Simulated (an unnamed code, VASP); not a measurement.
## Ca4Al6Si4O21 (aluminosilicate glass): VASP beside the unnamed code

One calculation is typed for both programs; each brings its own data sets. How far apart do they land? Of the first pair: The structure shown is the start of the unnamed-code relaxation below; VASP solves that cell, so the two are compared at the walk's first step.

Calculated with the unnamed code; plane waves, with VASP 6.6.1 beside it; PBE.

### Step 1. The structure

The cell holds 35 atoms: 4 Si, 6 Al, 4 Ca and 21 O. Cell: a = 7.577 Å, b = 7.577 Å, c = 7.577 Å, α = 90.0°, β = 90.0°, γ = 90.0°. As first built, before any earlier steps moved the atoms or strained the cell (in the runner's words): kind aluminosilicate glass; units_of_the_quenched_model {'SiO2': 4, 'Al2O3': 3, 'CaO': 4}; melt_K 3500; rate_K_ps 100; atoms 35.

### Step 2. The unnamed code: relaxation, PBE

The unnamed code runs on its default PAW (the set named soft_2) files.

The two programs are compared at the cell with which this relaxation starts, whose forces are those of its first step.

The input, input.yaml:

```yaml
crystal:
  lattice:
    - [7.5768804545, 0.0, 0.0]
    - [0.0, 7.5768804545, 0.0]
    - [0.0, 0.0, 7.5768804545]
  atoms:
    - { symbol: Si, position: [0.557589, 0.640516, 0.187463] }
    - { symbol: Si, position: [0.998138, 0.532117, 0.9386] }
    - { symbol: Si, position: [0.09608, 0.162641, 0.251322] }
    - { symbol: Si, position: [0.79334, 0.176742, 0.013985] }
    - { symbol: Al, position: [0.23431, 0.303133, 0.678582] }
    - { symbol: Al, position: [0.423235, 0.296749, 0.013167] }
    - { symbol: Al, position: [0.681409, 0.833522, 0.868141] }
    - { symbol: Al, position: [0.86663, 0.477467, 0.454898] }
    - { symbol: Al, position: [0.190803, 0.550917, 0.322807] }
    - { symbol: Al, position: [0.849299, 0.148001, 0.638142] }
    - { symbol: Ca, position: [0.524211, 0.520346, 0.651137] }
    - { symbol: Ca, position: [0.501396, 0.016399, 0.367492] }
    - { symbol: Ca, position: [0.911269, 0.814799, 0.27473] }
    - { symbol: Ca, position: [0.204144, 0.862868, 0.681591] }
    - { symbol: O, position: [0.763497, 0.053386, 0.849877] }
    - { symbol: O, position: [0.185601, 0.015084, 0.364049] }
    - { symbol: O, position: [0.235894, 0.260732, 0.124864] }
    - { symbol: O, position: [0.033914, 0.629193, 0.479642] }
    - { symbol: O, position: [0.991905, 0.31428, 0.34624] }
    - { symbol: O, position: [0.386189, 0.679597, 0.28528] }
    - { symbol: O, position: [0.953404, 0.072376, 0.117594] }
    - { symbol: O, position: [0.314405, 0.388835, 0.472524] }
    - { symbol: O, position: [0.507874, 0.508396, 0.030751] }
    - { symbol: O, position: [0.87791, 0.362655, 0.979083] }
    - { symbol: O, position: [0.776281, 0.356885, 0.617582] }
    - { symbol: O, position: [0.414537, 0.250244, 0.795635] }
    - { symbol: O, position: [0.072745, 0.146807, 0.677313] }
    - { symbol: O, position: [0.605414, 0.18729, 0.114837] }
    - { symbol: O, position: [0.071112, 0.611654, 0.132288] }
    - { symbol: O, position: [0.49993, 0.802461, 0.735155] }
    - { symbol: O, position: [0.160319, 0.481596, 0.812198] }
    - { symbol: O, position: [0.710905, 0.587321, 0.333245] }
    - { symbol: O, position: [0.887429, 0.696454, 0.857117] }
    - { symbol: O, position: [0.636764, 0.812435, 0.097031] }
    - { symbol: O, position: [0.774976, 0.009031, 0.47835] }
  symmetry: { detect: false }
kpoints:
  mp_grid: { grid: [1, 1, 1] }
scf:
  occupations: { method: fermi_dirac, width: 0.05 }
hamiltonian:
  xc: pbe
output:
  forces: true
  stress: true
relax:
  f_tol: 0.04
  max_steps: 100
  escape_saddle: false
  cell: { stress_tol: 0.6, fix: [shape] }
```

Started as:

```console
$ dft run input.yaml --threads 4 --pin off --max-ram 8192MiB --backend cpu --events-out ev --progress --plain --runs-dir out
```

Numbers of over 12 decimals in the logs are rounded to 6 here.

What it wrote:

```text
Engine: dft, aarch64-unknown-linux-gnu
Pseudopotentials: kind: paw
Pseudopotential: Si, paw, valence charge 4, recommended cutoff 420 eV (normal), Si.paw
Pseudopotential: Al, paw, valence charge 3, recommended cutoff 420 eV (normal), Al.paw
Pseudopotential: Ca, paw, valence charge 10, recommended cutoff 420 eV (normal), Ca.paw
Pseudopotential: O, paw, valence charge 6, recommended cutoff 420 eV (normal), O.paw
Functional definition: PBE
  parameter kappa = 0.804
  parameter beta = 0.066725
  exchange = pbe_x(kappa = kappa, mu = beta*pi^2/3)
  correlation = pbe_c(beta = beta)
Crystal: 35 atoms, lattice volume = 434.982 Å³
Basis set: ecut = 420 eV, 8409 PW (Γ), exchange–correlation on 108×108×108 points (8 copies of the dense FFT grid, shifted against one another)
Bands: 135, of which v1, the nominal top of the filled ones, is band 100 counted from 1 (99 counted from 0)
Symmetry: 1 space group operations
k-points: 1
Non-local potential: Si, projectors of the file, l = 0: 2, l = 1: 2, l = 2: 2
Non-local potential: Al, projectors of the file, l = 0: 2, l = 1: 2, l = 2: 1
Non-local potential: Ca, projectors of the file, l = 0: 3, l = 1: 2, l = 2: 2
Non-local potential: O, projectors of the file, l = 0: 2, l = 1: 2, l = 2: 1
PAW form: soft (Blöchl's): semilocal exchange-correlation on the pseudo side does not see the compensation charge
PAW one-centre angular grid: Si, 110 points (default); XC on 64 Gauss nodes
PAW one-centre angular grid: Al, 110 points (default); XC on 64 Gauss nodes
PAW one-centre angular grid: Ca, 110 points (default); XC on 64 Gauss nodes
PAW one-centre angular grid: O, 110 points (default); XC on 64 Gauss nodes
Initial density: superposition of atomic densities (neutral atoms: chi_scale 0, normalization atom), corrected by the library's trained network
Initial wavefunctions: pseudopotential atomic-orbital guess
Functional: x = pbe(κ = 0.804, μ = 0.219515), c = pbe(β = 0.066725)
SCF iter   1: F=—  HF=-24997.020438 eV  |F-HF|=—  |Δ(HF+E_count)|=         —  Δρ=2.36e-3  dr2=2.43e-2  ethr=1.77e-3  ⟨swp⟩=7.0  Hψ=657  notcnv=0  defer=23
preconditioner: auto → Resta (q_TF=auto, 2.397 Å⁻¹)  ε∞=3.5  [insulator: Δε(μ)=3.861 eV  Ē_g=15.654 eV  σ=0.050 eV  W_gap=1.00  n_scr=92 (ndim 8)  ℏωp=24.7 eV  f_vac=0.062  D(μ)=0.00/eV (n_scr^D=0)  ε∞_Penn≈3.5]
SCF iter   2: F=—  HF=-24997.021405 eV  |F-HF|=—  |Δ(HF+E_count)|=   9.67e-4  Δρ=1.23e-3  dr2=4.71e-3  ethr=1.22e-5  ⟨swp⟩=2.0  Hψ=220  notcnv=0  defer=24
SCF iter   3: F=—  HF=-24997.022480 eV  |F-HF|=—  |Δ(HF+E_count)|=   1.08e-3  Δρ=5.57e-4  dr2=1.50e-3  ethr=2.36e-6  ⟨swp⟩=2.0  Hψ=169  notcnv=0  defer=24
SCF iter   4: F=—  HF=-24997.023077 eV  |F-HF|=—  |Δ(HF+E_count)|=   5.97e-4  Δρ=2.05e-4  dr2=1.87e-4  ethr=7.49e-7  ⟨swp⟩=2.0  Hψ=169  notcnv=0  defer=24
SCF iter   5: F=—  HF=-24997.023071 eV  |F-HF|=—  |Δ(HF+E_count)|=   5.97e-6  Δρ=8.05e-5  dr2=3.00e-5  ethr=9.34e-8  ⟨swp⟩=2.0  Hψ=175  notcnv=0  defer=24
SCF iter   6: F=—  HF=-24997.022732 eV  |F-HF|=—  |Δ(HF+E_count)|=   3.39e-4  Δρ=3.82e-5  dr2=6.31e-6  ethr=1.50e-8  ⟨swp⟩=2.0  Hψ=196  notcnv=0  defer=24
SCF iter   7: F=—  HF=-24997.022735 eV  |F-HF|=—  |Δ(HF+E_count)|=   2.74e-6  Δρ=1.09e-5  dr2=6.01e-7  ethr=3.15e-9  ⟨swp⟩=2.0  Hψ=177  notcnv=0  defer=24
SCF iter   8: F=—  HF=-24997.022735 eV  |F-HF|=—  |Δ(HF+E_count)|=   4.20e-7  Δρ=8.73e-6  dr2=2.83e-7  ethr=3.01e-10  ⟨swp⟩=2.0  Hψ=198  notcnv=0  defer=24
SCF iter   9: F=-24997.022735 eV  HF=-24997.022735 eV  |F-HF|=9.70e-9  |Δ(HF+E_count)|=   1.80e-8  Δρ=1.65e-6  dr2=1.60e-8  ethr=5.00e-11  ⟨swp⟩=2.0  Hψ=428  notcnv=0
SCF 1 converged in 9 iterations: F = -24997.022735 eV  dr2 = 1.60e-8
  greatest PAW one-centre occupation: 0.995 electrons in one spin orbital (limit 2), on the Ca atom at site 12 (counted from 0), in its partial waves of l = 0
relax step   1: F+E_penalty+E_count = -24997.02273500 eV  Δ(F+E_penalty+E_count) = +0.000e0 eV  max|allowed force component| = 3.258e0 eV/Å  Δτ_max = 0.0000 Å  P = +9.474 GPa  Ω = 434.982 Å³  fix = [alpha, beta, gamma, b/a, c/a]  reactions: b/a +1.864, c/a -1.073 GPa; alpha -0.626, beta +2.877, gamma -0.526 GPa/rad  (9 SCF iters, accepted)
[...]
relax step   8: F+E_penalty+E_count = -24999.69218109 eV  Δ(F+E_penalty+E_count) = -1.945e-3 eV  max|allowed force component| = 3.828e-2 eV/Å  Δτ_max = 0.0688 Å  P = -0.016 GPa  Ω = 453.781 Å³  energy of the carried Pulay correction = -7.114e-2 eV  fix = [alpha, beta, gamma, b/a, c/a]  reactions: b/a +0.427, c/a +0.772 GPa; alpha -0.009, beta +3.273, gamma -0.177 GPa/rad  (9 SCF iters, accepted)
[...]
relax step   9: F+E_penalty+E_count = -24999.79357618 eV  Δ(F+E_penalty+E_count) = -1.014e-1 eV  max|allowed force component| = 3.844e-2 eV/Å  Δτ_max = 0.0000 Å  P = +0.341 GPa  Ω = 453.781 Å³  fix = [alpha, beta, gamma, b/a, c/a]  reactions: b/a +0.424, c/a +0.779 GPa; alpha -0.008, beta +3.278, gamma -0.174 GPa/rad  stress off target by 3.41e-1 GPa on what of the cell is left free  SCF on the basis re-selected at this cell (its energy is not comparable with the rows above)  (5 SCF iters)
basis re-selected at this cell: Δ(F+E_penalty+E_count) = -1.014e-1 eV, ΔP = +0.357 GPa vs the last step (what re-selecting the basis moved, of the pressure what is left beyond the Pulay correction that the steps carried, after the strain that the cell walked since its last selection, with what the two solves' SCF thresholds leave and, on support functions, any second-order correction that the steps lacked; it is no m [...]
SCF converged after 5 iterations
Free energy (F): -24999.793576 eV
Harris-Foulkes:  -24999.793576 eV  (|F-HF|=4.62e-8)
Internal energy: -24999.793576 eV  (E = F + TS)
E sigma→0 (E₀):  -24999.793576 eV
Fermi energy:    6.667439 eV
--- Per-component energies (eV) ---
  E_band       = -939.280048
  E_kinetic    = 5179.978988
  E_local      = -12431.747950  (includes V_loc(G=0)·N_el)
  E_nonlocal   = 1415.545725
  E_hartree    = 4502.790907
  E_xc         = -2581.054994
  E_vxc        = -3053.416705  (∫ρ·V_xc dr)
  E_paw        = -11621.900215  (= ΣΔE_a)
  E_vpaw       = -1055.273775  (= ΣTr[D̂ρ^β])
  E_aug_tail   = 0.052843  (compensation charges beyond the density's cutoff)
  E_ewald      = -9463.458881
  E_smearing   = -0.000000  (= −TS)
  E_closure    = -0.000000  (closes the sum)
  Σ components = -24999.793576   (vs F -24999.793576, Δ=0.00e0)
--- Forces (eV/Å), atoms counted from 1 ---
  atom   1  Si    -0.01430578     0.02035118    -0.02376613
  atom   2  Si    -0.01561365    -0.01085517     0.01899599
  atom   3  Si    -0.01845623    -0.00322820     0.02281763
  atom   4  Si     0.02625462    -0.01073281    -0.00776948
  atom   5  Al     0.01330854    -0.02267049    -0.01320975
  atom   6  Al    -0.02837700    -0.01209701    -0.03843549
  atom   7  Al    -0.00320631     0.01111713     0.01325627
  atom   8  Al    -0.00348330    -0.00332019     0.00554615
  atom   9  Al     0.01205247     0.02377982     0.00424732
  atom  10  Al     0.02470733     0.02077712     0.01513723
  atom  11  Ca    -0.01713520    -0.00315083     0.00630788
  atom  12  Ca    -0.01836725    -0.01234510     0.01012721
  atom  13  Ca     0.00900466    -0.00206985    -0.01110430
  atom  14  Ca     0.01229171     0.00085328    -0.00640712
  atom  15  O     -0.01119903    -0.02321071    -0.00690197
  atom  16  O      0.01055870    -0.02529282     0.00537037
  atom  17  O      0.02778574    -0.00857989    -0.01489789
  atom  18  O     -0.00646629     0.01900561     0.00527900
  atom  19  O      0.02350646    -0.03204611    -0.01427873
  atom  20  O      0.00028944     0.00121077    -0.00649751
  atom  21  O     -0.00605189    -0.00201990    -0.01341307
  atom  22  O     -0.00546661    -0.02136547     0.01413589
  atom  23  O      0.00566538     0.03735695     0.02357760
  atom  24  O      0.00952396    -0.00090510     0.00150797
[...]
atom  28  O     -0.00021936    -0.01570656     0.00311076
  atom  29  O      0.00139873     0.00128185     0.01082982
  atom  30  O      0.02562743     0.02171292    -0.00312730
  atom  31  O     -0.00269042     0.02312585    -0.00279155
  atom  32  O      0.00608460     0.01652911     0.01422472
  atom  33  O      0.00265030     0.01665900    -0.01537429
  atom  34  O      0.00632181     0.01790094     0.00628050
  atom  35  O     -0.02737089    -0.01569550    -0.00184516
  max |Σ_I F_I| component: 6.15e-5 eV/Å
--- Stress (GPa, compression-positive) ---
       -0.862065       0.174444      -3.278002
        0.174454       0.764815       0.008034
       -3.278005       0.008028       1.119463
  P = ⅓ Tr σ = 0.3407 GPa (3.407 kbar)
--- Relaxed structure (8 steps of the walk, 6 accepted, 1 SCFs on fresh bases) ---
  F+E_penalty+E_count = -24999.79357618 eV   max|allowed force component| = 3.844e-2 eV/Å   (the final SCF, on the basis selected at the relaxed cell)
  cell:  # Å, volume = 453.7808 Å³
    - [7.684496, 0, 0]
    - [0, 7.684496, 0]
    - [0, 0, 7.684496]
  atoms:
    - { symbol: Si, position: [0.548856, 0.643593, 0.195222] }
    - { symbol: Si, position: [0.991723, 0.550399, 0.939814] }
    - { symbol: Si, position: [0.118288, 0.157633, 0.254356] }
    - { symbol: Si, position: [0.812480, 0.179168, 0.014248] }
    - { symbol: Al, position: [0.212033, 0.309783, 0.689629] }
    - { symbol: Al, position: [0.451292, 0.298881, 0.015073] }
    - { symbol: Al, position: [0.663896, 0.834978, 0.874011] }
    - { symbol: Al, position: [0.872975, 0.471462, 0.439499] }
    - { symbol: Al, position: [0.196219, 0.532750, 0.332301] }
    - { symbol: Al, position: [0.843264, 0.132758, 0.630086] }
    - { symbol: Ca, position: [0.528891, 0.510005, 0.653456] }
    - { symbol: Ca, position: [0.501743, 0.025260, 0.339229] }
    - { symbol: Ca, position: [0.908635, 0.827736, 0.280097] }
    - { symbol: Ca, position: [0.192703, 0.838281, 0.651116] }
    - { symbol: O, position: [0.758236, 0.055679, 0.844346] }
    - { symbol: O, position: [0.179988, -0.00305203, 0.373509] }
    - { symbol: O, position: [0.286543, 0.234726, 0.155326] }
    - { symbol: O, position: [0.032110, 0.639037, 0.469869] }
    - { symbol: O, position: [1.017023, 0.329678, 0.329039] }
    - { symbol: O, position: [0.381058, 0.684896, 0.318066] }
    - { symbol: O, position: [0.970368, 0.073906, 0.115192] }
    - { symbol: O, position: [0.305474, 0.395173, 0.493464] }
    - { symbol: O, position: [0.504361, 0.518188, 0.033448] }
    - { symbol: O, position: [0.876321, 0.370141, 0.962224] }
    - { symbol: O, position: [0.771794, 0.350697, 0.599084] }
    - { symbol: O, position: [0.410222, 0.261502, 0.798031] }
    - { symbol: O, position: [0.068435, 0.130136, 0.687905] }
    - { symbol: O, position: [0.631534, 0.194122, 0.122665] }
    - { symbol: O, position: [0.080524, 0.606346, 0.125174] }
    - { symbol: O, position: [0.488192, 0.791495, 0.736831] }
    - { symbol: O, position: [0.140433, 0.508155, 0.795193] }
    - { symbol: O, position: [0.707730, 0.580100, 0.324145] }
    - { symbol: O, position: [0.859276, 0.703763, 0.868784] }
    - { symbol: O, position: [0.619713, 0.830123, 0.110702] }
    - { symbol: O, position: [0.760528, -0.00457033, 0.471577] }
```

Run time: 19 s. Hardware: 4 threads of Arm Neoverse V1, shared host; peak memory 0.54 GiB.

### Step 3. VASP: single point, PBE, start cell, pair 1

The same cell, functional, mesh and smearing now go to VASP, with its own data sets.

Lines of VASP's logs that name or quote its potential files are left out.

The input, INCAR:

```
SYSTEM = Ca4Al6Si4O21
PREC = Accurate
ENCUT = 520
EDIFF = 1E-06
NELM = 120
ISMEAR = -1
SIGMA = 0.05
LREAL = Auto
ALGO = Normal
GGA = PE
NBANDS = 124
LORBIT = 11
LWAVE = .FALSE.
LCHARG = .FALSE.
ISIF = 2
LASPH = .TRUE.
GGA_COMPAT = .FALSE.
EFERMI = MIDGAP
```

The input, POSCAR:

```
Ca4Al6Si4O21
1.0
    7.5768800000      0.0000000000      0.0000000000
    0.0000000000      7.5768800000      0.0000000000
    0.0000000000      0.0000000000      7.5768800000
Si Al Ca O
4 6 4 21
Direct
    0.5575890076      0.6405160171      0.1874630455
    0.9981380199      0.5321170455      0.9386000570
    0.0960800488      0.1626409551      0.2513220481
    0.7933400027      0.1767420099      0.0139850440
    0.2343100326      0.3031330838      0.6785820813
    0.4232350255      0.2967490577      0.0131670292
    0.6814091024      0.8335221094      0.8681411082
    0.8666300641      0.4774669785      0.4548980583
    0.1908030746      0.5509170001      0.3228070129
    0.8492990519      0.1480010242      0.6381420849
    0.5242110209      0.5203459735      0.6511370115
    0.5013960892      0.0163989663      0.3674920284
    0.9112690184      0.8147990994      0.2747299680
    0.2041440540      0.8628680935      0.6815911035
    0.7634969803      0.0533859583      0.8498769942
    0.1856010653      0.0150840451      0.3640490545
    0.2358940619      0.2607319899      0.1248640601
    0.0339139593      0.6291930188      0.4796420162
    0.9919051113      0.3142800203      0.3462400091
    0.3861890382      0.6795970109      0.2852799569
    0.9534040397      0.0723759648      0.1175940493
    0.3144050058      0.3888349822      0.4725240468
    0.5078740854      0.5083960680      0.0307510479
    0.8779100368      0.3626550770      0.9790830791
    0.7762810022      0.3568850239      0.6175820390
    0.4145369862      0.2502440318      0.7956350107
    0.0727449821      0.1468069971      0.6773130893
    0.6054141018      0.1872900191      0.1148369778
    0.0711119880      0.6116540053      0.1322879602
    0.4999300504      0.8024610394      0.7351551034
    0.1603190231      0.4815959867      0.8121980287
    0.7109050163      0.5873210345      0.3332450824
    0.8874289945      0.6964540814      0.8571170455
    0.6367640770      0.8124350656      0.0970309679
    0.7749761115      0.0090310260      0.4783500597
```

The input, KPOINTS:

```
Automatic mesh
0
Gamma
1 1 1
0 0 0
```

Potentials, in the order of the species: Si, Al, Ca_sv and O (PBE family, release 64).

Started as:

```console
$ mpirun -np 4 vasp_gam
```

What it wrote:

```text
[banner, memory and clock lines left out]
running    4 mpi-ranks, on    1 nodes
[...]
LDA part: xc-table for (Slater+PW92), standard interpolation
 POSCAR, INCAR and KPOINTS ok, starting setup
[...]
entering main loop
       N       E                     dE             d eps       ncg     rms          rms(c)
DAV:   1     0.232024487559E+04    0.23202E+04   -0.11889E+05   248   0.165E+03
DAV:   2    -0.653882248671E+02   -0.23856E+04   -0.23147E+04   308   0.444E+02
DAV:   3    -0.283187146720E+03   -0.21780E+03   -0.21653E+03   296   0.147E+02
DAV:   4    -0.292474662880E+03   -0.92875E+01   -0.92566E+01   344   0.264E+01
[...]
DAV:  15    -0.253672280775E+03   -0.43445E-04   -0.80356E-05   280   0.327E-02    0.171E-02
DAV:  16    -0.253672288139E+03   -0.73635E-05   -0.27995E-05   296   0.191E-02    0.608E-03
DAV:  17    -0.253672289057E+03   -0.91871E-06   -0.90957E-06   264   0.105E-02
   1 F= -.25367229E+03 E0= -.25367229E+03  d E =-.129619E-15
```

OUTCAR, selected parts (step 3):

```text
  Total       24.4913289     31.5696911     23.4267085      1.3899991      1.7385036     -7.7580498
  in kB       90.2093818    116.2812488     86.2880447      5.1198103      6.4034638    -28.5753735
  external PRESSURE =      97.5928918 kB  Pullay stress =       0.0000000 kB

 POSITION                                       TOTAL-FORCE (eV/Angst)
 -----------------------------------------------------------------------------------
      4.22478      4.85311      1.42039         1.781977     -2.358287     -1.382121
      7.56277      4.03179      7.11166         0.920289      1.056843      0.912630
      0.72799      1.23231      1.90424         0.898920      0.815882     -0.690452
      6.01104      1.33915      0.10596         0.289146      0.398770      2.894848
      1.77534      2.29680      5.14154        -1.922471      0.808125     -1.236714
      3.20680      2.24843      0.09977         0.975258      0.417986      0.376292
      5.16295      6.31550      6.57780         0.895067     -0.630117     -0.091777
      6.56635      3.61771      3.44671         1.170968     -1.338038     -0.686310
      1.44569      4.17423      2.44587         1.353527     -2.195198      0.845827
      6.43504      1.12139      4.83513         0.154190     -1.422757     -0.434194
      3.97188      3.94260      4.93359         0.264654     -0.526005      0.098908
      3.79902      0.12425      2.78444         0.346761      0.358174     -0.522774
      6.90458      6.17364      2.08160        -0.245388      1.533498      0.466906
      1.54677      6.53785      5.16433        -0.836858     -0.138326     -0.212261
[...]
-----------------------------------------------------------------------------------
    total drift:                               -0.002057     -0.004459     -0.014888

  FREE ENERGIE OF THE ION-ELECTRON SYSTEM (eV)
  ---------------------------------------------------
  free  energy   TOTEN  =      -253.6722890574 eV

  energy  without entropy=     -253.6722890574  energy(sigma->0) =     -253.67228906

[... 3 further parts left out ...]
[key lines of the parts left out:]
E-fermi :   4.8285
```

The run ends at a pressure of 9.76 GPa, with forces up to 4.9 eV/Å.

### Step 4. Side by side

Known differences besides the potentials themselves: the cutoff is 420 eV in the unnamed code and 520 eV in VASP (PREC = Accurate, projectors in real space). Total energies have different zeros and are not compared.

Forces on 7 of the 35 atoms, those with the largest forces and the largest differences (eV/Å; atoms numbered as in POSCAR):

```
atom         unnamed x, y, z            VASP x, y, z
 Si1   1.752, -2.363, -1.411   1.782, -2.358, -1.382
 Si4     0.273, 0.387, 2.888     0.289, 0.399, 2.895
 Al9    1.323, -2.214, 0.851    1.354, -2.195, 0.846
 O15  -0.191, -0.822, -2.638  -0.191, -0.860, -2.699
 O16    1.159, -2.265, 1.193    1.180, -2.317, 1.243
 O20    -3.258, 1.823, 3.053    -3.333, 1.809, 3.092
 O25    -1.743, 1.634, 0.897    -1.741, 1.625, 0.918
```

The forces differ by 26 meV/Å r.m.s., which is 2.3 % of the r.m.s. force of 1.136 eV/Å (both taken over all components).

### Step 5. The unnamed code: relaxation, PBE

This run makes the geometry at which the two programs are then compared. The cell compared in this pair holds 453.78 Å³, against 434.98 Å³ for the pair before.

The structure compared here is the end of the unnamed-code relaxation.

This is the run of step 2 again, met here at its other cell.

[end of part 1 of 2]

[Lines on the potential files, build, host, timing and source positions are cut from VASP's logs without a mark.]

[Logs are printed without paths, hosts, clocks, repeated set-up lines and the standing remarks that a program may print on its own settings, such as how far it seeks lower states.]

[Hosts, paths, dates, database ids (printed as entryN), source tags and the programs' standing remarks are cut or masked in the printed files.]

[VASP runs that did not converge can be left out without a line of their own.]
